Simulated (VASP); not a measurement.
# LaS2 in VASP: notebook

Runs on LaS2. Level: PBEsol. Tasks: single point.

Program: VASP 6.6.1. These are calculated values, not measurements. Logs are shortened: lines on timing, memory, paths and dates and some standing lists are left out, and cuts for length are marked.

## 1. The cell of the first run

The typed cell holds 3 atoms: a = 4.792 Å, b = 4.792 Å, c = 4.792 Å, α = 59.94°, β = 59.94°, γ = 59.94°.

## 2. Single point, PBEsol (25.91 Å³/atom)

INCAR

```
ALGO = Normal
EDIFF = 1E-6
ENCUT = 520
GGA = PS
ISIF = 2
ISMEAR = 0
LASPH = True
LCHARG = False
LREAL = False
LWAVE = False
NBANDS = 18
NELM = 80
PREC = Accurate
SIGMA = 0.05
```

KPOINTS

```
k-points
0
Gamma
  8 8 8
```

POSCAR

```
LaS2
1.0
    2.3940087663      1.3821816056      3.9146330261
   -2.3940087663      1.3821816056      3.9146330261
    0.0000000000     -2.7643632113      3.9146330261
La S
1 2
Direct
    0.0000000000      0.0000000000      0.0000000000
    0.2498612488      0.2498612488      0.2498612488
    0.7501387512      0.7501387512      0.7501387512
```

Potentials or basis: VASP PAW PBE potentials, release 64 (La, S).

Run with:

```console
$ cat potpaw_PBE.64/La/POTCAR potpaw_PBE.64/S/POTCAR > POTCAR
$ mpirun -np 1 vasp_std > vasp.out
```

OUTCAR:

```text
EDIFF = 1E-6
   ENCUT = 520
   GGA = PS
   ISIF = 2
   ISMEAR = 0
   LASPH = True
   LREAL = False
   NELM = 80
   PREC = Accurate

 ion  position               nearest neighbor table
   1  0.000  0.000  0.000-   3 2.93   2 2.93   3 2.93   3 2.93   2 2.93   2 2.93   3 2.93   2 2.93

   2  0.250  0.250  0.250-   1 2.93   1 2.93   1 2.93   1 2.93
   3  0.750  0.750  0.750-   1 2.93   1 2.93   1 2.93   1 2.93

  LATTYP: Found a trigonal (rhomboedric) cell.
 ALAT       =     4.7922912780
 COS(alpha) =     0.5008913982

  Lattice vectors:

 A1 = (   2.3940087663,   1.3821816056,   3.9146330261)
 A2 = (  -2.3940087663,   1.3821816056,   3.9146330261)
 A3 = (   0.0000000000,  -2.7643632113,   3.9146330261)

Analysis of symmetry for initial positions (statically):
=====================================================================
 Subroutine PRICEL returns:
 Original cell was already a primitive cell.

 Routine SETGRP: Setting up the symmetry group for a
 trigonal (rhombohedral) supercell.

 Subroutine GETGRP returns: Found 12 space group operations
 (whereof 12 operations were pure point group operations)
 out of a pool of 12 trial point group operations.

The static configuration has the point symmetry D_3d.

Analysis of symmetry for dynamics (positions and initial velocities):
=====================================================================
 Subroutine PRICEL returns:
 Original cell was already a primitive cell.

 Routine SETGRP: Setting up the symmetry group for a
 trigonal (rhombohedral) supercell.

 Subroutine GETGRP returns: Found 12 space group operations
 (whereof 12 operations were pure point group operations)
 out of a pool of 12 trial point group operations.

The dynamic configuration has the point symmetry D_3d.

 Subroutine INISYM returns: Found 12 space group operations
 (whereof 12 operations are pure point group operations),
 and found     1 'primitive' translations

----------------------------------------------------------------------------------------

                                     Primitive cell

  volume of cell :      77.7201

  direct lattice vectors                    reciprocal lattice vectors
     2.394008766  1.382181606  3.914633026     0.208854707  0.120582321  0.085150596
    -2.394008766  1.382181606  3.914633026    -0.208854707  0.120582321  0.085150596
     0.000000000 -2.764363211  3.914633026     0.000000000 -0.241164643  0.085150595

  length of vectors
     4.792291278  4.792291278  4.792291278     0.255755760  0.255755760  0.255755760

  position of ions in fractional coordinates (direct lattice)
     0.000000000  0.000000000  0.000000000
     0.249861249  0.249861249  0.249861249
     0.750138751  0.750138751  0.750138751

  ion indices of the primitive-cell ions
   primitive index   ion index
                 1           1
                 2           2
                 3           3

----------------------------------------------------------------------------------------

 KPOINTS: k-points

Automatic generation of k-mesh.
 Grid dimensions read from file:
 generate k-points for:    8    8    8

 Generating k-lattice:

  Cartesian coordinates                     Fractional coordinates (reciprocal lattice)
     0.026106838  0.015072790  0.010643824     0.125000000  0.000000000 -0.000000000
    -0.026106838  0.015072790  0.010643824     0.000000000  0.125000000 -0.000000000
     0.000000000 -0.030145580  0.010643824    -0.000000000 -0.000000000  0.125000000

  Length of vectors
     0.031969470  0.031969470  0.031969470

  Shift w.r.t. Gamma in fractional coordinates (k-lattice)
     0.000000000  0.000000000  0.000000000

 Subroutine IBZKPT returns following result:
 ===========================================

 Found     65 irreducible k-points:

 Following reciprocal coordinates:
            Coordinates               Weight
  0.000000  0.000000  0.000000      1.000000
  0.125000 -0.000000 -0.000000      6.000000
  0.250000 -0.000000 -0.000000      6.000000
  0.375000 -0.000000 -0.000000      6.000000
  0.500000 -0.000000 -0.000000      3.000000
  0.125000  0.125000 -0.000000      6.000000
[... 16 lines left out ...]
  0.250000  0.125000  0.125000      6.000000
  0.375000  0.125000  0.125000      6.000000
 [... further k-points ...]
   k-points           NKPTS =     65   k-points in BZ     NKDIM =     65   number of bands    NBANDS=     18
   number of dos      NEDOS =    301   number of ions     NIONS =      3
   total plane-waves  NPLWV =  46656
   dimension x,y,z NGX =    36 NGY =   36 NGZ =   36
   dimension x,y,z NGXF=    72 NGYF=   72 NGZF=   72
   ions per type =               1   2
   NGX,Y,Z   is equivalent  to a cutoff of  12.49, 12.49, 12.49 a.u.
   NGXF,Y,Z  is equivalent  to a cutoff of  24.98, 24.98, 24.98 a.u.
 SYSTEM =  unknown system
   PREC   = accura    normal or accurate (medium, high low for compatibility)
   ISTART =      0    job   : 0-new  1-cont  2-samecut
   ICHARG =      2    charge: 1-file 2-atom 10-const
   ISPIN  =      1    spin polarized calculation?
   LNONCOLLINEAR =      F non collinear calculations
   LSORBIT =      F    spin-orbit coupling
   LASPH  =      T    aspherical Exc in radial PAW
   ENCUT  =  520.0 eV  38.22 Ry    6.18 a.u.   8.91  8.91  8.91*2*pi/ulx,y,z
   NELM   =     80;   NELMIN=  2; NELMDL= -5     # of ELM steps
   EDIFF  = 0.1E-05   stopping-criterion for ELM
   LREAL  =      F    real-space projection
   EDIFFG = 0.1E-04   stopping-criterion for IOM
   NSW    =      0    number of steps for IOM
   IBRION =     -1    ionic relax: 0-MD 1-quasi-New 2-CG
   NFREE  =      0    steps in history (QN), initial steepest desc. (CG)
   ISIF   =      2    stress and relaxation
   ISYM   =      2    0-nonsym 1-usesym 2-fastsym
   POTIM  = 0.5000    time-step for ionic-motion
   TEBEG  =    0.0;   TEEND  =   0.0 temperature during run
   PSTRESS=    0.0 pullay stress
   NELECT =      23.0000    total number of electrons
   NUPDOWN=      -1.0000    fix difference up-down
   EMIN   =  10.00;   EMAX   =-10.00  energy-range for DOS
   EFERMI =   0.00;   METHOD = LEGACY
   ISMEAR =     0;   SIGMA  =   0.05  broadening in eV -4-tet -1-fermi 0-gaus
   EFERMI_NEDOS =   21; number of points for ismear=-14 and -15
   IALGO  =     38    algorithm
   IMIX   =      4    mixing-type and parameters
[... 24 lines left out ...]
  ---------------------------------------------------
  free energy    TOTEN  =       -18.72097136 eV

  energy without entropy =      -18.71349386  energy(sigma->0) =      -18.71723261

 E-fermi :   4.5890     XC(G=0):  -9.5151

 val. band max:        4.5797121051   @ k =   0.5000   0.3750   0.2500
 cond. band min:       4.6121374024   @ k =  -0.2500   0.3750   0.1250
 fundamental gap:      0.0324252973
 Fermi energy:         4.5889535844

 k-point     1 :       0.0000    0.0000    0.0000
  band No.  band energies     occupation
      1     -26.5097      2.00000
      2     -10.2414      2.00000
      3     -10.2409      2.00000
      4     -10.2409      2.00000
      5      -7.2775      2.00000
      6      -5.5985      2.00000
[... 10 lines left out ...]
     17       8.4402      0.00000
     18       8.6286      0.00000

 k-point     2 :       0.1250   -0.0000   -0.0000
  band No.  band energies     occupation
      1     -26.5074      2.00000
      2     -10.3445      2.00000
      3     -10.2482      2.00000
      4     -10.2479      2.00000
      5      -7.0998      2.00000
      6      -5.6913      2.00000
[... 10 lines left out ...]
     17       8.4551      0.00000
     18       8.6171      0.00000

 k-point     3 :       0.2500   -0.0000   -0.0000
  band No.  band energies     occupation
      1     -26.5016      2.00000
      2     -10.5586      2.00000
      3     -10.2648      2.00000
      4     -10.2645      2.00000
      5      -6.7500      2.00000
      6      -5.8334      2.00000
[... 10 lines left out ...]
     17       8.4848      0.00000
     18       8.4865      0.00000

 k-point     4 :       0.3750   -0.0000   -0.0000
  band No.  band energies     occupation
      1     -26.4959      2.00000
      2     -10.7382      2.00000
      3     -10.2811      2.00000
      4     -10.2810      2.00000
      5      -6.6046      2.00000
      6      -5.7532      2.00000
[... 10 lines left out ...]
     17       8.4777      0.00000
     18       8.4822      0.00000

 k-point     5 :       0.5000   -0.0000   -0.0000
  band No.  band energies     occupation
      1     -26.4935      2.00000
      2     -10.8054      2.00000
      3     -10.2879      2.00000
      4     -10.2878      2.00000
      5      -6.6155      2.00000
      6      -5.6405      2.00000
[... 10 lines left out ...]
     17       8.4474      0.00000
     18       8.6495      0.00000

 k-point     6 :       0.1250    0.1250   -0.0000
  band No.  band energies     occupation
      1     -26.5066      2.00000
      2     -10.3632      2.00000
      3     -10.2580      2.00000
      4     -10.2577      2.00000
      5      -7.0357      2.00000
      6      -5.7268      2.00000
[... 10 lines left out ...]
     17       8.4961      0.00000
     18       8.6325      0.00000

 k-point     7 :       0.2500    0.1250   -0.0000
  band No.  band energies     occupation
      1     -26.5020      2.00000
      2     -10.5226      2.00000
      3     -10.2813      2.00000
      4     -10.2767      2.00000
      5      -6.7194      2.00000
      6      -5.8734      2.00000
[... 10 lines left out ...]
     17       8.5071      0.00000
     18       8.6337      0.00000

 k-point     8 :       0.3750    0.1250   -0.0000
  band No.  band energies     occupation
      1     -26.4962      2.00000
      2     -10.6884      2.00000
      3     -10.3216      2.00000
      4     -10.2931      2.00000
      5      -6.4844      2.00000
      6      -5.8775      2.00000
[... 10 lines left out ...]
     17       8.4672      0.00000
     18       8.5527      0.00000
[... 229 lines left out ...]
     17       8.4307      0.00000
     18       8.5399      0.00000

 k-point    20 :      -0.3750    0.3750    0.0000
  band No.  band energies     occupation
      1     -26.4886      2.00000
      2     -10.7515      2.00000
      3     -10.5203      2.00000
      4     -10.3330      2.00000
      5      -6.1735      2.00000
      6      -5.8038      2.00000
[... 10 lines left out ...]
     17       8.3920      0.00000
     18       8.5143      0.00000

 k-point    21 :       0.5000    0.5000   -0.0000
  band No.  band energies     occupation
      1     -26.4882      2.00000
      2     -10.8816      2.00000
      3     -10.3543      2.00000
      4     -10.3538      2.00000
      5      -6.3389      2.00000
      6      -5.6500      2.00000
[... 10 lines left out ...]
     17       8.4310      0.00000
     18       8.5483      0.00000

 k-point    22 :       0.1250    0.1250    0.1250
  band No.  band energies     occupation
      1     -26.5074      2.00000
      2     -10.3448      2.00000
      3     -10.2478      2.00000
      4     -10.2478      2.00000
      5      -7.1001      2.00000
      6      -5.6908      2.00000
[... 10 lines left out ...]
     17       8.4542      0.00000
     18       8.6142      0.00000

 k-point    23 :       0.2500    0.1250    0.1250
  band No.  band energies     occupation
      1     -26.5039      2.00000
      2     -10.4608      2.00000
      3     -10.2858      2.00000
      4     -10.2526      2.00000
      5      -6.8536      2.00000
      6      -5.8098      2.00000
[... 10 lines left out ...]
     17       8.5114      0.00000
     18       8.5720      0.00000

 k-point    24 :       0.3750    0.1250    0.1250
  band No.  band energies     occupation
      1     -26.4982      2.00000
      2     -10.6274      2.00000
      3     -10.3361      2.00000
      4     -10.2693      2.00000
      5      -6.5372      2.00000
      6      -5.9020      2.00000
[... 10 lines left out ...]
     17       8.4765      0.00000
     18       8.4926      0.00000

 [... further k-points ...]

------------------------ aborting loop because EDIFF is reached ----------------------------------------

  FORCE on cell =-STRESS in cart. coord.  units (eV):
  Direction    XX          YY          ZZ          XY          YZ          ZX
  --------------------------------------------------------------------------------------
  -------------------------------------------------------------------------------------
  Total       -0.6198060     -0.6198060     -0.6324218      0.0000000      0.0000000      0.0000000
  in kB      -12.7771277    -12.7771277    -13.0371980      0.0000000      0.0000000      0.0000000
  external PRESSURE =     -12.8638178 kB  Pullay stress =       0.0000000 kB

 VOLUME and BASIS-vectors are now :
 -----------------------------------------------------------------------------
  energy-cutoff  :      520.00
  volume of cell :       77.72
      direct lattice vectors                 reciprocal lattice vectors
     2.394008766  1.382181606  3.914633026     0.208854707  0.120582321  0.085150596
    -2.394008766  1.382181606  3.914633026    -0.208854707  0.120582321  0.085150596
     0.000000000 -2.764363211  3.914633026     0.000000000 -0.241164643  0.085150595

 POSITION                                       TOTAL-FORCE (eV/Angst)
 -----------------------------------------------------------------------------------
      0.00000      0.00000      0.00000         0.000000      0.000000      0.000000
      0.00000     -0.00000      2.93435        -0.000000     -0.000000      0.001558
      0.00000     -0.00000      8.80955        -0.000000      0.000000     -0.001558
 -----------------------------------------------------------------------------------
    total drift:                                0.000000      0.000000     -0.000000

  FREE ENERGIE OF THE ION-ELECTRON SYSTEM (eV)
  ---------------------------------------------------
  free  energy   TOTEN  =       -18.7209713640 eV

  energy  without entropy=      -18.7134938645  energy(sigma->0) =      -18.71723261
```

Run time: 2.6 min. Hardware: 1 thread of Intel Xeon Platinum 8175M at 2.50GHz (Skylake/Cascade Lake), shared host; peak memory 0.27 GiB.

What came out:

- Free energy: -18.7210 eV
- Pressure: -1.3 GPa
- Band gap on the k mesh: zero (an odd number of electrons rules out a gap without spin polarisation)

Levels at points of the mesh, in eV from the Fermi level:
```tsv
k point	band 10	band 11	band 12	band 13	band 14	band 15
(0.00, 0.00, 0.00)	0.08	0.08	0.08	3.08	3.08	3.85
(0.50, 0.00, 0.00)	-1.34	-0.85	-0.84	3.45	3.72	3.72
(0.50, 0.50, 0.00)	-0.38	-0.37	0.43	3.26	3.46	3.69
(0.50, 0.50, 0.50)	-1.34	-0.85	-0.85	3.45	3.72	3.72
```

Caveat: the PAW data sets were made with another functional, which shifts forces and pressure a little; spin-orbit coupling is left out, which moves the levels of the heavy elements.

## 3. Single point, PBEsol (26.41 Å³/atom)

This run uses another cell than the first one, of 26.41 Å³/atom.

INCAR

```
ALGO     = Normal         # electronic algorithm
EDIFF    = 1E-6           # SCF threshold, eV
ENCUT    = 520            # plane-wave cutoff, eV
GGA      = PS             # functional
ISIF     = 2              # what is computed and relaxed
ISMEAR   = 0              # smearing method
LASPH    = True           # aspherical terms in the spheres
LCHARG   = True           # write CHGCAR
LELF     = True           # ELF
LREAL    = False          # projectors in reciprocal space
LVHAR    = True         
LWAVE    = False          # write WAVECAR
NBANDS   = 18             # bands
NELM     = 60             # most SCF steps
PREC     = Accurate       # precision mode
SIGMA    = 0.05           # smearing width, eV
```

KPOINTS is that of step 2.

POSCAR

```
LaS2
1.0
    2.4095547133      1.3911570623      3.9400534333
   -2.4095547133      1.3911570623      3.9400534333
    0.0000000000     -2.7823141247      3.9400534333
La S
1 2
Direct
    0.0000000000      0.0000000000      0.0000000000
    0.2498612488      0.2498612488      0.2498612488
    0.7501387512      0.7501387512      0.7501387512
```

Potentials or basis: VASP PAW PBE potentials, release 64 (La, S).

Run with:

```console
$ cat potpaw_PBE.64/La/POTCAR potpaw_PBE.64/S/POTCAR > POTCAR
$ mpirun -np 1 vasp_std > vasp.out
```

Run time: 2.5 min. Hardware: 1 thread of Intel Xeon Platinum 8175M at 2.50GHz (Skylake/Cascade Lake), shared host; peak memory 0.27 GiB.

The run converged. Its results:

```yaml
Free_energy: -18.7036 eV
Pressure: -2.4 GPa
Band_gap_on_the_k_mesh: zero (an odd number of electrons rules out a gap without spin polarisation)
```

Levels at points of the mesh, in eV from the Fermi level:
```tsv
k point	band 8	band 9	band 10	band 11	band 12	band 13	band 14	band 15	band 16	band 17
(0.00, 0.00, 0.00)	-3.03	-3.03	0.08	0.08	0.08	3.10	3.10	3.77	3.77	3.77
(0.50, 0.00, 0.00)	-2.30	-1.40	-1.31	-0.83	-0.83	3.40	3.64	3.64	3.77	3.83
(0.50, 0.50, 0.00)	-1.86	-1.86	-0.36	-0.36	0.42	3.25	3.40	3.62	3.62	3.76
(0.50, 0.50, 0.50)	-2.30	-1.40	-1.31	-0.83	-0.83	3.40	3.64	3.64	3.77	3.82
```

Caveat: the PAW data sets were made with another functional, which shifts forces and pressure a little; spin-orbit coupling is left out, which moves the levels of the heavy elements.

## 4. Single point, PBEsol

INCAR

```
PREC = Accurate
ENCUT = 520
EDIFF = 1E-6
ISMEAR = 0
SIGMA = 0.05
LREAL = False
LASPH = True
NELM = 80
ALGO = Normal
ISIF = 2
LWAVE = False
LCHARG = True
GGA = PS
LELF = True
LVHAR = True
NBANDS = 18
```

KPOINTS

```
Automatic mesh
0
Gamma
  8 8 8
```

POSCAR

```
LaS2
1.0
    2.3782582526      1.4005498032      3.8888781158
   -2.3782582526      1.4005498032      3.8888781158
    0.0000000000     -2.8010996064      3.8888781158
La S
1 2
Direct
    0.0000000000      0.0000000000      0.0000000000
    0.2498612488      0.2498612488      0.2498612488
    0.7501387512      0.7501387512      0.7501387512
```

Run with:

```console
$ cat potpaw_PBE.64/La/POTCAR potpaw_PBE.64/S/POTCAR > POTCAR
$ mpirun -np 1 vasp_std > vasp.out
```

It took 5.4 min on 1 thread of Intel Xeon Platinum 8175M at 2.50GHz (Skylake/Cascade Lake), shared host; peak memory 0.38 GiB.

Results (log left out):

```
Free energy            : -18.7210 eV
Pressure               : -1.3 GPa
Largest force          : 0.084 eV/Å
Band gap on the k mesh : zero (an odd number of electrons rules out a gap without spin polarisation)
```

Forces on the atoms (eV/Å):
```
La   0.000  0.000  0.000
S    0.000 -0.067  0.051
S    0.000  0.067 -0.051
```

Stress tensor (GPa, compression positive):
```
-1.61  0.00  0.00
 0.00 -1.31  0.97
 0.00  0.97 -0.93
```

Levels at points of the mesh, in eV from the Fermi level:
| k point | band 8 | band 9 | band 10 | band 11 | band 12 | band 13 | band 14 | band 15 | band 16 | band 17 |
| --- | --- | --- | --- | --- | --- | --- | --- | --- | --- | --- |
| (0.00, 0.00, 0.00) | -3.13 | -3.07 | 0.02 | 0.09 | 0.10 | 3.04 | 3.11 | 3.84 | 3.85 | 3.86 |
| (0.50, 0.00, 0.00) | -2.37 | -1.43 | -1.33 | -0.88 | -0.81 | 3.45 | 3.71 | 3.72 | 3.81 | 3.86 |
| (0.50, 0.50, 0.00) | -1.93 | -1.89 | -0.40 | -0.34 | 0.38 | 3.23 | 3.46 | 3.69 | 3.69 | 3.84 |
| (0.00, 0.00, 0.50) | -2.39 | -1.38 | -1.37 | -0.85 | -0.82 | 3.46 | 3.71 | 3.72 | 3.81 | 3.85 |
| (0.50, 0.00, 0.50) | -1.94 | -1.83 | -0.47 | -0.30 | 0.44 | 3.26 | 3.46 | 3.69 | 3.69 | 3.84 |
| (0.50, 0.50, 0.50) | -2.36 | -1.44 | -1.32 | -0.87 | -0.85 | 3.44 | 3.71 | 3.72 | 3.84 | 3.85 |

Caveat: the PAW data sets were made with another functional, which shifts forces and pressure a little; spin-orbit coupling is left out, which moves the levels of the heavy elements.

## 5. The runs side by side

| cell | gap on the mesh (eV) | pressure (GPa) |
| --- | --- | --- |
| a = 4.792 Å, angles 59.9°, 3 atoms | none | -1.3 |
| a = 4.823 Å, angles 59.9°, 3 atoms | none | -2.4 |
| a = 4.769, b = 4.769, c = 4.793 Å, angles 60.7, 60.7, 59.8°, 3 atoms | none | -1.3 |

Alike in all rows: task single point; level PBEsol; potentials or basis VASP PAW PBE potentials, release 64 (La, S); no spin polarisation; k mesh 8 × 8 × 8; cutoff (eV) 520; smearing gaussian 0.05 eV.

Caveats: the PAW data sets were made with another functional, which shifts forces and pressure a little; spin-orbit coupling is left out, which moves the levels of the heavy elements.

Absolute energies hang on the potentials; compare differences alone.
